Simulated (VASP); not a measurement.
# A VASP study of AlN (PBE): structure first, properties next, part 2 of 8

What structure and properties does PBE give AlN, and how near are they to the measured ones? The start is a cell from a database of measured crystal structures.

VASP 6.6.1, plane waves and PAW; the level of theory is named at each step.

So far. Step 2 (Relaxing cell and atoms (PBE)): It ends with a largest force of 0.009 eV/Å and a pressure of -0.07 GPa. The volume lies +2.0 % from that of the database's start. Step 3 (Second relaxation): It ends with a largest force of 0.009 eV/Å and a pressure of -0.04 GPa. The volume moved by under 0.01 %: the run met its threshold at the first step. The relaxed cell has a = 3.130, c = 5.015 Å (conventional setting).

**4. Single point with fields (PBE)**

Level of this step: PBE; plane waves and PAW (Al, N) (VASP).

The relaxed cell gets a fresh self-consistent run, on a basis set for its own volume, to fix the density and to check the remaining stress.

File INCAR:

```
SYSTEM = AlN
PREC = Accurate
ENCUT = 520
EDIFF = 1E-06
NELM = 100
ISMEAR = 0
SIGMA = 0.05
LREAL = .FALSE.
ALGO = Normal
GGA = PE
NBANDS = 14
LORBIT = 11
LWAVE = .FALSE.
LCHARG = .TRUE.
ISIF = 2
LELF = .TRUE.
LVHAR = .TRUE.
```

File POSCAR:

```
AlN
1.0
    3.1295215986      0.0000000000      0.0000000000
   -1.5647607993      2.7102452061      0.0000000000
    0.0000000000      0.0000000000      5.0147745679
Al N
2 2
Direct
    0.6666666667      0.3333333333      0.0001193990
    0.3333333333      0.6666666667      0.5001193990
    0.6666666667      0.3333333333      0.3818806010
    0.3333333333      0.6666666667      0.8818806010
```

File KPOINTS:

```
Automatic mesh
0
Gamma
7 7 4
0 0 0
```

PAW data sets: Al and N (PBE family, release 64).

On the command line:

```console
mpirun -np 4 vasp_std
```

The program printed:

```text
[banner, memory and clock lines left out]
running    4 mpi-ranks, on    1 nodes
 distrk:  each k-point on    4 cores,    1 groups
 distr:  one band on    1 cores,    4 groups

 POSCAR found type information on POSCAR AlN
 POSCAR found :  2 types and       4 ions
 LDA part: xc-table for (Slater+PW92), standard interpolation
|                                                                             |
|           W    W    AA    RRRRR   N    N  II  N    N   GGGG   !!!           |
|           W    W   A  A   R    R  NN   N  II  NN   N  G    G  !!!           |
|           W    W  A    A  R    R  N N  N  II  N N  N  G       !!!           |
|           W WW W  AAAAAA  RRRRR   N  N N  II  N  N N  G  GGG   !            |
|           WW  WW  A    A  R   R   N   NN  II  N   NN  G    G                |
|           W    W  A    A  R    R  N    N  II  N    N   GGGG   !!!           |
|                                                                             |
|     The number of bands has been changed from the values supplied in        |
|     The orbitals not found in the WAVECAR file will be initialized with     |
|     random numbers, which is usually adequate. For correlated               |
|     calculations, however, you should redo the groundstate calculation.     |
|     I found NBANDS = 14. Now, NBANDS = 16.                                  |
|                                                                             |

 POSCAR, INCAR and KPOINTS ok, starting setup
 FFT: planning ... GRIDC
 FFT: planning ... GRID_SOFT
 FFT: planning ... GRID
 WAVECAR not read
 entering main loop
       N       E                     dE             d eps       ncg     rms          rms(c)
DAV:   1     0.448633621086E+02    0.44863E+02   -0.73326E+03   776   0.899E+02
DAV:   2    -0.305356002867E+02   -0.75399E+02   -0.68117E+02  1144   0.189E+02
DAV:   3    -0.344349650458E+02   -0.38994E+01   -0.38847E+01   872   0.450E+01
DAV:   4    -0.344602608784E+02   -0.25296E-01   -0.25294E-01  1032   0.405E+00
DAV:   5    -0.344605895876E+02   -0.32871E-03   -0.32871E-03   888   0.465E-01    0.121E+01
DAV:   6    -0.297653844368E+02    0.46952E+01   -0.10668E+01   912   0.236E+01    0.412E+00
DAV:   7    -0.297919607812E+02   -0.26576E-01   -0.65825E-01   808   0.571E+00    0.292E+00
DAV:   8    -0.297848560066E+02    0.71048E-02   -0.61762E-02   816   0.229E+00    0.620E-01
DAV:   9    -0.297796523459E+02    0.52037E-02   -0.12286E-02  1008   0.820E-01    0.251E-01
DAV:  10    -0.297803066319E+02   -0.65429E-03   -0.25150E-03   816   0.308E-01    0.137E-01
DAV:  11    -0.297802155772E+02    0.91055E-04   -0.19337E-04   888   0.106E-01    0.343E-02
DAV:  12    -0.297802188662E+02   -0.32890E-05   -0.12800E-05   840   0.285E-02    0.744E-03
DAV:  13    -0.297802186435E+02    0.22273E-06   -0.48841E-06   888   0.169E-02
   1 F= -.29780219E+02 E0= -.29780219E+02  d E =-.121371E-11
```

Elapsed: 2.4 s, on 4 MPI ranks of AMD EPYC 9R45, shared host; peak memory 0.37 GiB; 8.1 s of CPU time.

Parts of OUTCAR (step 4):

```text
 Found     24 irreducible k-points:

   k-points           NKPTS =     24   k-points in BZ     NKDIM =     24   number of bands    NBANDS=     16

   NELECT =      16.0000    total number of electrons

 E-fermi :   6.1952

 k-point     1 :       0.0000    0.0000    0.0000
  band No.  band energies     occupation
    ...
      4       5.1258      2.00000
      5       5.1258      2.00000
      6       5.7699      2.00000
      7       5.7699      2.00000
      8       5.9796      2.00000
      9      10.0281      0.00000
     10      12.4892      0.00000
     11      16.4446      0.00000
     12      17.0048      0.00000
     13      17.0048      0.00000
    ...

 k-point     2 :       0.1429    0.0000    0.0000
  band No.  band energies     occupation
    ...
      4       4.0406      2.00000
      5       4.7517      2.00000
      6       4.8266      2.00000
      7       5.7144      2.00000
      8       5.8584      2.00000
      9      11.0552      0.00000
     10      13.3789      0.00000
     11      15.4164      0.00000
     12      15.7849      0.00000
     13      17.7078      0.00000
    ...

  Total       -0.0186265     -0.0186265     -0.0017506      0.0000000      0.0000000     -0.0000000
  in kB       -0.7016247     -0.7016247     -0.0659428      0.0000000      0.0000000     -0.0000000
  external PRESSURE =      -0.4897308 kB  Pullay stress =       0.0000000 kB

 POSITION                                       TOTAL-FORCE (eV/Angst)
 -----------------------------------------------------------------------------------
      1.56476      0.90342      0.00060         0.000000      0.000000      0.008640
     -0.00000      1.80683      2.50799        -0.000000      0.000000      0.008640
      1.56476      0.90342      1.91505        -0.000000     -0.000000     -0.008640
     -0.00000      1.80683      4.42243         0.000000      0.000000     -0.008640
 -----------------------------------------------------------------------------------
    total drift:                                0.000000     -0.000000      0.000627

  FREE ENERGIE OF THE ION-ELECTRON SYSTEM (eV)
  ---------------------------------------------------
  free  energy   TOTEN  =       -29.7802186435 eV

  energy  without entropy=      -29.7802186435  energy(sigma->0) =      -29.78021864

[... 9 parts as in an earlier step ...]

[... 5 further parts left out ...]
```

Numbers from this step:

```
SCF cycles   : 13
bands        : 16
Fermi energy : 6.195 eV
pressure     : -0.04897 GPa
```

Valence electrons inside each PAW sphere by angular momentum. Sphere charges, by row:

| atom | s (e) | p (e) | d (e) | tot (e) |
| --- | --- | --- | --- | --- |
| Al1 | 0.366 | 0.431 | 0 | 0.797 |
| Al2 | 0.366 | 0.431 | 0 | 0.797 |
| N3 | 1.222 | 2.627 | 0 | 3.848 |
| N4 | 1.222 | 2.627 | 0 | 3.848 |

ELF in the ac plane at fractional y = 0.333, with atoms of Al and N within 0.2 Å of it. It is the smooth field of the valence electrons, not physical close to the nuclei.

Values, 22 rows by 16 columns, each cell a mean:
```
0.72 0.73 0.72 0.72 0.72 0.72 0.67 0.51 0.28 0.09 0.01 0.01 0.02 0.17 0.46 0.66
0.72 0.73 0.73 0.73 0.73 0.73 0.68 0.55 0.33 0.12 0.03 0.02 0.05 0.22 0.50 0.67
0.68 0.70 0.70 0.70 0.70 0.69 0.64 0.52 0.34 0.16 0.06 0.04 0.09 0.25 0.48 0.62
0.60 0.64 0.65 0.65 0.64 0.61 0.54 0.44 0.30 0.17 0.10 0.08 0.12 0.23 0.39 0.52
0.49 0.55 0.59 0.59 0.57 0.51 0.42 0.31 0.21 0.14 0.10 0.09 0.11 0.17 0.27 0.38
0.33 0.43 0.49 0.49 0.45 0.37 0.27 0.18 0.12 0.09 0.07 0.07 0.08 0.10 0.15 0.23
0.19 0.27 0.33 0.34 0.30 0.23 0.16 0.12 0.10 0.09 0.09 0.09 0.09 0.09 0.10 0.13
0.15 0.17 0.19 0.20 0.18 0.16 0.15 0.16 0.18 0.21 0.23 0.23 0.22 0.19 0.16 0.15
0.22 0.15 0.12 0.12 0.14 0.19 0.27 0.35 0.42 0.47 0.49 0.50 0.48 0.44 0.38 0.30
0.41 0.23 0.12 0.11 0.18 0.35 0.52 0.62 0.68 0.70 0.71 0.71 0.71 0.69 0.64 0.56
0.62 0.37 0.16 0.13 0.28 0.54 0.72 0.78 0.81 0.81 0.79 0.78 0.80 0.81 0.79 0.74
0.72 0.47 0.21 0.16 0.36 0.66 0.80 0.85 0.84 0.77 0.65 0.62 0.73 0.82 0.85 0.82
0.73 0.48 0.22 0.18 0.37 0.67 0.80 0.85 0.82 0.63 0.32 0.26 0.53 0.78 0.84 0.82
0.68 0.44 0.20 0.17 0.34 0.62 0.77 0.82 0.79 0.58 0.26 0.19 0.47 0.75 0.82 0.80
0.60 0.35 0.16 0.14 0.27 0.53 0.71 0.79 0.80 0.71 0.56 0.52 0.67 0.79 0.81 0.74
0.49 0.26 0.12 0.10 0.19 0.41 0.62 0.75 0.81 0.83 0.81 0.81 0.82 0.82 0.78 0.67
0.33 0.16 0.08 0.07 0.12 0.27 0.48 0.66 0.78 0.85 0.87 0.88 0.86 0.81 0.71 0.55
0.19 0.10 0.07 0.07 0.09 0.16 0.30 0.50 0.68 0.79 0.84 0.85 0.82 0.73 0.57 0.36
0.15 0.12 0.12 0.12 0.12 0.14 0.19 0.28 0.43 0.58 0.69 0.70 0.63 0.48 0.32 0.21
0.22 0.25 0.26 0.27 0.26 0.23 0.19 0.15 0.15 0.20 0.30 0.32 0.23 0.16 0.14 0.18
0.41 0.46 0.48 0.48 0.47 0.43 0.34 0.19 0.07 0.03 0.04 0.04 0.03 0.04 0.13 0.29
0.62 0.65 0.65 0.64 0.64 0.63 0.55 0.36 0.15 0.03 0.01 0.00 0.01 0.07 0.27 0.51
```
Columns run along a (3.1 Å), rows up along c (5.0 Å). Atoms in or near the plane, at fractional coordinates: Al at (0.67, 0.00), N at (0.67, 0.38).

Valence density in the ac plane at fractional y = 0.333, with atoms of Al and N within 0.2 Å of it. It is the smooth field of the valence electrons, not physical close to the nuclei.

Values in e/Å³, 22 rows by 16 columns, each cell a mean:
```
0.4 0.4 0.5 0.5 0.4 0.4 0.3 0.3 0.2 0.1 0.0 0.0 0.1 0.1 0.2 0.3
0.4 0.5 0.5 0.5 0.5 0.5 0.4 0.3 0.2 0.1 0.1 0.1 0.1 0.2 0.3 0.3
0.4 0.5 0.5 0.5 0.5 0.4 0.4 0.3 0.2 0.1 0.1 0.1 0.1 0.2 0.2 0.3
0.3 0.4 0.4 0.4 0.4 0.4 0.3 0.2 0.2 0.1 0.1 0.1 0.1 0.2 0.2 0.3
0.2 0.3 0.3 0.3 0.3 0.3 0.2 0.2 0.1 0.1 0.1 0.1 0.1 0.1 0.2 0.2
0.2 0.2 0.2 0.2 0.2 0.2 0.2 0.1 0.1 0.1 0.1 0.1 0.1 0.1 0.1 0.1
0.1 0.1 0.2 0.2 0.2 0.1 0.1 0.1 0.1 0.1 0.1 0.1 0.1 0.1 0.1 0.1
0.1 0.1 0.1 0.1 0.1 0.1 0.1 0.1 0.1 0.1 0.2 0.2 0.1 0.1 0.1 0.1
0.2 0.1 0.1 0.1 0.1 0.1 0.2 0.2 0.2 0.3 0.3 0.3 0.3 0.2 0.2 0.2
0.2 0.2 0.1 0.1 0.1 0.2 0.2 0.3 0.4 0.6 0.6 0.6 0.6 0.5 0.4 0.3
0.3 0.2 0.1 0.1 0.2 0.2 0.4 0.6 0.8 1.1 1.4 1.4 1.2 0.9 0.6 0.4
0.4 0.2 0.2 0.2 0.2 0.3 0.5 0.9 1.5 2.3 2.9 2.9 2.5 1.7 1.0 0.6
0.4 0.3 0.2 0.2 0.2 0.3 0.6 1.1 2.0 3.1 3.6 3.7 3.4 2.4 1.3 0.7
0.4 0.2 0.2 0.2 0.2 0.3 0.6 1.1 2.0 3.2 3.7 3.7 3.5 2.4 1.3 0.7
0.3 0.2 0.1 0.1 0.2 0.3 0.5 0.9 1.6 2.6 3.2 3.3 2.9 1.9 1.1 0.6
0.2 0.1 0.1 0.1 0.1 0.2 0.3 0.6 1.0 1.6 2.1 2.2 1.8 1.2 0.7 0.4
0.2 0.1 0.1 0.1 0.1 0.1 0.2 0.4 0.6 0.9 1.1 1.1 0.9 0.7 0.4 0.3
0.1 0.1 0.1 0.1 0.1 0.1 0.2 0.3 0.4 0.5 0.6 0.6 0.5 0.4 0.3 0.2
0.1 0.1 0.1 0.1 0.1 0.1 0.1 0.2 0.2 0.3 0.3 0.3 0.3 0.3 0.2 0.2
0.1 0.1 0.1 0.1 0.1 0.1 0.2 0.2 0.2 0.2 0.2 0.2 0.2 0.2 0.2 0.2
0.2 0.2 0.2 0.2 0.2 0.2 0.2 0.2 0.1 0.1 0.1 0.1 0.1 0.1 0.1 0.2
0.3 0.3 0.3 0.3 0.3 0.3 0.3 0.2 0.1 0.1 0.0 0.0 0.0 0.1 0.2 0.2
```
Columns run along a (3.1 Å), rows up along c (5.0 Å). Atoms in or near the plane, at fractional coordinates: Al at (0.67, 0.00), N at (0.67, 0.38).

Electrostatic potential energy in the ac plane at fractional y = 0.333, with atoms of Al and N within 0.2 Å of it. With pseudopotentials it is smooth inside the atoms' cores, unlike the true potential.

Values in eV, 22 rows by 16 columns, each cell a mean:
```
 -3   0   1   1   1  -2  -6 -19 -44 -69 -72 -72 -70 -53 -26  -9
 -2   1   1   1   1  -1  -4 -11 -27 -47 -61 -63 -52 -34 -16  -5
  0   1   1   1   1   1  -2  -5 -12 -22 -30 -31 -25 -15  -7  -2
  2   2   2   2   2   2   1  -1  -4  -7 -10 -11  -9  -5  -2   0
  3   3   3   3   3   3   2   1   0  -2  -3  -3  -2  -1   1   2
  3   3   3   3   3   3   3   2   2   1   1   1   1   2   2   3
  2   1   1   1   1   2   2   3   3   3   3   3   3   3   3   2
  0  -1  -2  -2  -1   0   1   2   3   3   3   3   3   3   2   1
 -2  -4  -5  -5  -4  -2   0   1   2   3   3   3   3   3   2   0
 -3  -5  -7  -8  -7  -4  -2   0   1   1   1   1   1   1   1  -1
 -3  -6  -9  -9  -8  -5  -2  -1  -1  -6 -14 -15  -9  -2  -1  -1
 -3  -5  -7  -8  -6  -4  -2  -3 -13 -35 -46 -47 -41 -20  -4  -2
 -2  -3  -4  -5  -4  -2  -2  -4 -28 -49 -42 -39 -49 -37  -9  -2
  0  -1  -2  -2  -1   0  -1  -5 -30 -49 -39 -35 -48 -39 -10  -1
  2   1   1   1   1   2   1  -1 -18 -41 -47 -46 -46 -26  -4   1
  3   3   2   2   2   3   2   1  -4 -17 -28 -30 -21  -7   0   2
  3   3   3   3   3   3   2   1  -1  -3  -6  -6  -4  -2   1   2
  2   3   3   3   3   2   1  -1  -3  -6  -8  -8  -7  -4  -2   0
  0   2   3   3   2   1  -2  -5 -10 -18 -25 -26 -21 -13  -6  -3
 -2   1   2   3   2  -1  -4 -11 -25 -43 -56 -58 -48 -31 -15  -6
 -3   0   2   2   1  -2  -6 -19 -42 -66 -71 -72 -68 -51 -26  -9
 -3   0   2   2   1  -2  -7 -23 -51 -72 -72 -72 -72 -61 -31 -11
```
Columns run along a (3.1 Å; values clipped at the 3rd and 97th percentile), rows up along c (5.0 Å). Atoms in or near the plane, at fractional coordinates: Al at (0.67, 0.00), N at (0.67, 0.38).

In this run the pressure is -0.05 GPa, small enough to go on.

**5. Band structure (PBE)**

The mesh alone shows little of the dispersion and can miss band extrema, so KPOINTS_OPT adds a path through the symmetry points after the self-consistent cycle.

File INCAR:

```
SYSTEM = AlN
PREC = Accurate
ENCUT = 520
EDIFF = 1E-06
NELM = 100
ISMEAR = 0
SIGMA = 0.05
LREAL = .FALSE.
ALGO = Normal
GGA = PE
NBANDS = 22
LORBIT = 11
LWAVE = .FALSE.
LCHARG = .FALSE.
KPAR = 4
```

POSCAR is that of step 4.

KPOINTS is that of step 4.

File KPOINTS_OPT:

```
Line mode
16
Line-mode
Reciprocal
  0.00000000   0.00000000   0.00000000 GAMMA
  0.50000000   0.00000000   0.00000000 M

  0.50000000   0.00000000   0.00000000 M
  0.33333333   0.33333333   0.00000000 K

  0.33333333   0.33333333   0.00000000 K
  0.00000000   0.00000000   0.00000000 GAMMA

  0.00000000   0.00000000   0.00000000 GAMMA
  0.00000000   0.00000000   0.50000000 A

  0.00000000   0.00000000   0.50000000 A
  0.50000000   0.00000000   0.50000000 L

  0.50000000   0.00000000   0.50000000 L
  0.33333333   0.33333333   0.50000000 H

  0.33333333   0.33333333   0.50000000 H
  0.00000000   0.00000000   0.50000000 A

  0.50000000   0.00000000   0.50000000 L
  0.50000000   0.00000000   0.00000000 M

  0.33333333   0.33333333   0.00000000 K
  0.33333333   0.33333333   0.50000000 H
```

On the command line:

```console
mpirun -np 4 vasp_std
```

The program printed:

```text
[... set-up lines as in an earlier step ...]
 entering main loop
       N       E                     dE             d eps       ncg     rms          rms(c)
DAV:   1     0.349573903729E+02    0.34957E+02   -0.68093E+03  1056   0.647E+02
DAV:   2    -0.316112188988E+02   -0.66569E+02   -0.62646E+02  1318   0.156E+02
DAV:   3    -0.344430781565E+02   -0.28319E+01   -0.28141E+01  1332   0.299E+01
DAV:   4    -0.344603511308E+02   -0.17273E-01   -0.17271E-01  1206   0.256E+00
DAV:   5    -0.344605919673E+02   -0.24084E-03   -0.24083E-03  1326   0.305E-01    0.121E+01
DAV:   6    -0.297646014766E+02    0.46960E+01   -0.70798E+00  1262   0.172E+01    0.396E+00
DAV:   7    -0.297923181135E+02   -0.27717E-01   -0.64863E-01  1236   0.453E+00    0.297E+00
DAV:   8    -0.297863691750E+02    0.59489E-02   -0.60285E-02  1176   0.180E+00    0.841E-01
DAV:   9    -0.297797827673E+02    0.65864E-02   -0.83519E-03  1290   0.636E-01    0.293E-01
DAV:  10    -0.297802694487E+02   -0.48668E-03   -0.23331E-03  1176   0.252E-01    0.130E-01
DAV:  11    -0.297802157692E+02    0.53679E-04   -0.10958E-04  1278   0.742E-02    0.339E-02
DAV:  12    -0.297802190382E+02   -0.32690E-05   -0.99645E-06  1238   0.190E-02    0.745E-03
DAV:  13    -0.297802185784E+02    0.45979E-06   -0.28024E-06  1282   0.110E-02
   1 F= -.29780219E+02 E0= -.29780219E+02  d E =-.346839E-16
 Start KPOINTS_OPT (optional k-point list driver)
k-point batch [1-24\144]
       N       E                     dE             ncg
DAV:   1     0.186752153570E+04   -0.85275E+04     1056
DAV:   2     0.392889973403E+03   -0.14746E+04     1344
DAV:   3     0.327357815478E+03   -0.65532E+02     1302
DAV:   4     0.326938398221E+03   -0.41942E+00     1248
DAV:   5     0.326932166779E+03   -0.62314E-02     1302
DAV:   6     0.326932035515E+03   -0.13126E-03     1242
DAV:   7     0.326932032475E+03   -0.30394E-05     1238
DAV:   8     0.326932032315E+03   -0.16075E-06      966
[...]
k-point batch [121-144\144]
       N       E                     dE             ncg
DAV:   1     0.160082170706E+04   -0.14840E+05     1056
DAV:   2     0.247068483582E+03   -0.13538E+04     1364
DAV:   3     0.192549359807E+03   -0.54519E+02     1338
DAV:   4     0.192156999809E+03   -0.39236E+00     1242
DAV:   5     0.192150629922E+03   -0.63699E-02     1308
DAV:   6     0.192150492810E+03   -0.13711E-03     1238
DAV:   7     0.192150489615E+03   -0.31944E-05     1214
DAV:   8     0.192150489462E+03   -0.15325E-06      876
```

Wall time 8.8 s (4 MPI ranks); peak memory 0.6 GiB; 33 s of CPU time.

Parts of OUTCAR (step 5):

```text
   k-points           NKPTS =     24   k-points in BZ     NKDIM =     24   number of bands    NBANDS=     22

   NELECT =      16.0000    total number of electrons

 E-fermi :   6.2492

 k-point     1 :       0.0000    0.0000    0.0000
  band No.  band energies     occupation
    ...
      4       5.1260      2.00000
      5       5.1260      2.00000
      6       5.7700      2.00000
      7       5.7700      2.00000
      8       5.9797      2.00000
      9      10.0282      0.00000
     10      12.4892      0.00000
     11      16.4446      0.00000
     12      17.0048      0.00000
     13      17.0048      0.00000
    ...

  Total       -0.0199894     -0.0199894     -0.0031934      0.0000000      0.0000000      0.0000000
  in kB       -0.7529619     -0.7529619     -0.1202872      0.0000000      0.0000000      0.0000000
  external PRESSURE =      -0.5420703 kB  Pullay stress =       0.0000000 kB

 POSITION                                       TOTAL-FORCE (eV/Angst)
 -----------------------------------------------------------------------------------
      1.56476      0.90342      0.00060         0.000000     -0.000000      0.008635
     -0.00000      1.80683      2.50799        -0.000000      0.000000      0.008635
      1.56476      0.90342      1.91505         0.000000     -0.000000     -0.008635
     -0.00000      1.80683      4.42243        -0.000000      0.000000     -0.008635
 -----------------------------------------------------------------------------------
    total drift:                                0.000000     -0.000000      0.000717

  FREE ENERGIE OF THE ION-ELECTRON SYSTEM (eV)
  ---------------------------------------------------
  free  energy   TOTEN  =       -29.7802185784 eV

  energy  without entropy=      -29.7802185784  energy(sigma->0) =      -29.78021858

[... 9 parts as in an earlier step ...]

[... 7 further parts left out ...]
```

Numbers from this step:

```
bands                             : 22
Fermi energy                      : 6.249 eV
pressure                          : -0.05421 GPa
least gap on mesh and path        : 4.048 eV
least direct gap on mesh and path : 4.048 eV
```

Electronic bands along the path, in eV, zero at the valence-band top; v1 is the highest filled band, c1 the lowest empty one:

| point | v4 | v3 | v2 | v1 | c1 | c2 | c3 | c4 |
| --- | --- | --- | --- | --- | --- | --- | --- | --- |
| Γ | -0.85 | -0.21 | -0.21 | 0.00 | 4.05 | 6.51 | 10.46 | 11.02 |
| 0.47 of the way | -2.26 | -1.49 | -0.39 | -0.37 | 5.95 | 7.61 | 8.17 | 9.76 |
| M | -3.30 | -2.06 | -1.75 | -0.69 | 5.76 | 5.76 | 8.03 | 10.15 |
| 0.47 of the way | -3.08 | -2.88 | -1.83 | -1.43 | 5.54 | 6.93 | 8.63 | 9.96 |
| K | -3.76 | -2.42 | -2.35 | -2.35 | 5.05 | 8.27 | 9.55 | 9.55 |
| 0.47 of the way | -3.50 | -1.83 | -0.99 | -0.68 | 6.88 | 7.15 | 8.39 | 9.13 |
| Γ | -0.85 | -0.21 | -0.21 | 0.00 | 4.05 | 6.51 | 10.46 | 11.02 |
| 0.53 of the way | -0.75 | -0.75 | -0.32 | -0.32 | 5.11 | 6.63 | 10.10 | 11.00 |
| A | -0.54 | -0.54 | -0.54 | -0.54 | 6.31 | 6.31 | 10.17 | 10.17 |
| 0.53 of the way | -1.59 | -1.59 | -1.08 | -1.08 | 6.32 | 6.32 | 9.41 | 9.41 |
| L | -1.45 | -1.45 | -1.35 | -1.35 | 5.25 | 5.25 | 9.14 | 9.14 |
| 0.47 of the way | -2.60 | -2.60 | -0.94 | -0.94 | 6.00 | 6.00 | 9.16 | 9.16 |
| H | -3.80 | -3.80 | -0.79 | -0.79 | 7.36 | 7.36 | 7.71 | 7.71 |
| 0.47 of the way | -1.92 | -1.92 | -1.21 | -1.21 | 6.58 | 6.58 | 9.38 | 9.38 |
| A | -0.54 | -0.54 | -0.54 | -0.54 | 6.31 | 6.31 | 10.17 | 10.17 |
| jump to L | -1.45 | -1.45 | -1.35 | -1.35 | 5.25 | 5.25 | 9.14 | 9.14 |
| 0.47 of the way | -2.45 | -1.87 | -1.15 | -0.96 | 4.97 | 5.83 | 9.13 | 9.40 |
| M | -3.30 | -2.06 | -1.75 | -0.69 | 5.76 | 5.76 | 8.03 | 10.15 |
| jump to K | -3.76 | -2.42 | -2.35 | -2.35 | 5.05 | 8.27 | 9.55 | 9.55 |
| 0.47 of the way | -4.35 | -2.84 | -1.54 | -1.54 | 5.77 | 8.16 | 8.63 | 8.63 |
| H | -3.80 | -3.80 | -0.79 | -0.79 | 7.36 | 7.36 | 7.71 | 7.71 |

Of the projections kept (Al, N), the largest for each band there; the rest of the weight can lie on other orbitals:

| point | v4 | v3 | v2 | v1 | c1 | c2 | c3 | c4 |
| --- | --- | --- | --- | --- | --- | --- | --- | --- |
| Γ | N 0.90 | N 0.97 | N 0.97 | N 0.97 | N 0.74 | Al 0.65 | N 0.92 | Al 0.98 |
| M | N 0.74 | N 0.81 | N 0.82 | N 0.90 | Al 0.78 | N 0.69 | N 0.54 | N 0.91 |
| K | N 0.66 | N 0.84 | N 0.79 | N 0.79 | Al 0.91 | N 0.99 | N 0.84 | N 0.84 |
| Γ | N 0.90 | N 0.97 | N 0.97 | N 0.97 | N 0.74 | Al 0.65 | N 0.92 | Al 0.98 |
| A | N 0.93 | N 0.93 | N 0.93 | N 0.93 | N 0.70 | N 0.70 | Al 0.58 | Al 0.58 |
| L | N 0.85 | N 0.85 | N 0.87 | N 0.87 | Al 0.56 | Al 0.56 | Al 0.86 | Al 0.86 |

The path finds the gap of the mesh within 0.02 eV, so the mesh comes close to both band edges.

(Part 2 of 8 ends here.)

[Lines on the potential files, build, host, timing and source positions are cut from VASP's logs without a mark.]

[Logs are printed without paths, hosts, clocks, repeated set-up lines and the standing remarks that a program may print on its own settings, such as how far it seeks lower states.]

[Hosts, paths, dates, database ids (printed as entryN), source tags and the programs' standing remarks are cut or masked in the printed files.]

[A measured line is paired with the nearest computed mode of its activity, which favours agreement.]

[In band tables of VASP the shares of atoms and orbitals are scaled to a sum of 1 inside the atoms' spheres.]
